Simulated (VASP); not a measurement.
Input:

```
Cl
1.0
    2.24000    -3.12000     0.00000
    2.24000     3.12000     0.00000
    0.00000     0.00000     8.26000
Cl
4
Direct
  0.88260   0.88360   0.89136
  0.61927   0.62147   0.40179
  0.37488   0.37869   0.60781
  0.12325   0.11624   0.09904
```

Computed with PBE GGA, VASP's PBE PAW potentials (set 64) (plane waves; VASP). Run with 300 eV cut-off, 5×5×2 Γ-centred mesh, Fermi-Dirac smearing of 0.010 eV, potentials Cl.

At this cut-off the stress carries a Pulay error, which pulls relaxed volumes low.

Q: Which forces act on the atoms, in eV/Å?

A: 
| atom | Fx | Fy | Fz |
|---|---|---|---|
| Cl1 | 0.093 | -0.011 | 0.133 |
| Cl2 | -0.145 | -0.001 | 0.117 |
| Cl3 | 0.143 | -0.003 | -0.167 |
| Cl4 | -0.091 | 0.015 | -0.083 |

Q: Give the stress tensor in GPa (positive for a compressed cell).

A: 
```
-0.33   0.01   0.11
 0.01   0.76   0.01
 0.11   0.01  -0.84
```
The pressure is its mean diagonal, -0.14 GPa.

The structure is a typed Cl crystal. The cell was not relaxed at this level, atoms are displaced from their ideal sites.
